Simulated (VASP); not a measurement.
OSZICAR of a VASP run on InN (wurtzite):

File OSZICAR:
```
       N       E                     dE             d eps       ncg     rms          rms(c)
DAV:   1     0.433199859439E+03    0.43320E+03   -0.17120E+04  5280   0.226E+03
DAV:   2     0.551413948644E+02   -0.37806E+03   -0.36757E+03  5360   0.574E+02
DAV:   3    -0.200229379719E+02   -0.75164E+02   -0.73349E+02  6400   0.243E+02
DAV:   4    -0.257979155713E+02   -0.57750E+01   -0.57259E+01  6840   0.700E+01
DAV:   5    -0.259295283486E+02   -0.13161E+00   -0.13127E+00  6764   0.114E+01    0.140E+01
DAV:   6    -0.213707536873E+02    0.45588E+01   -0.19582E+01  8380   0.594E+01    0.111E+01
DAV:   7    -0.215166273200E+02   -0.14587E+00   -0.25888E+00  6056   0.139E+01    0.335E+00
DAV:   8    -0.214843631599E+02    0.32264E-01   -0.25227E-01  8476   0.532E+00    0.196E+00
DAV:   9    -0.214771711509E+02    0.71920E-02   -0.66003E-02  8464   0.399E+00    0.672E-01
DAV:  10    -0.214748811403E+02    0.22900E-02   -0.80578E-03  7468   0.132E+00    0.310E-01
DAV:  11    -0.214748478217E+02    0.33319E-04   -0.12368E-02  9220   0.127E+00    0.193E-01
DAV:  12    -0.214747294339E+02    0.11839E-03   -0.29789E-03  8152   0.713E-01    0.778E-02
DAV:  13    -0.214747431001E+02   -0.13666E-04   -0.22209E-04  6020   0.117E-01    0.183E-02
DAV:  14    -0.214747434511E+02   -0.35100E-06   -0.89803E-06  6844   0.371E-02
   1 F= -.21474743E+02 E0= -.21474643E+02  d E =-.201095E-03  mag=     0.0000    -0.0000    -0.0000
       N       E                     dE             ncg
```

Question: Which electronic solver shows in the log?

Answer: It is blocked Davidson (ALGO = Normal, or the opening steps of other solvers). The INCAR had ALGO = Normal.

Question: How was spin treated?

Answer: With non-collinear spinors: mag has three components.

Question: Can the final energy be trusted as converged?

Answer: The run converged. It stopped with EDIFF = 1E-6, NELM = 100 (PBE GGA with spin-orbit coupling, plane waves, VASP's PBE PAW potentials (set 64)).

The compound is InN in the wurtzite structure. It was relaxed first.
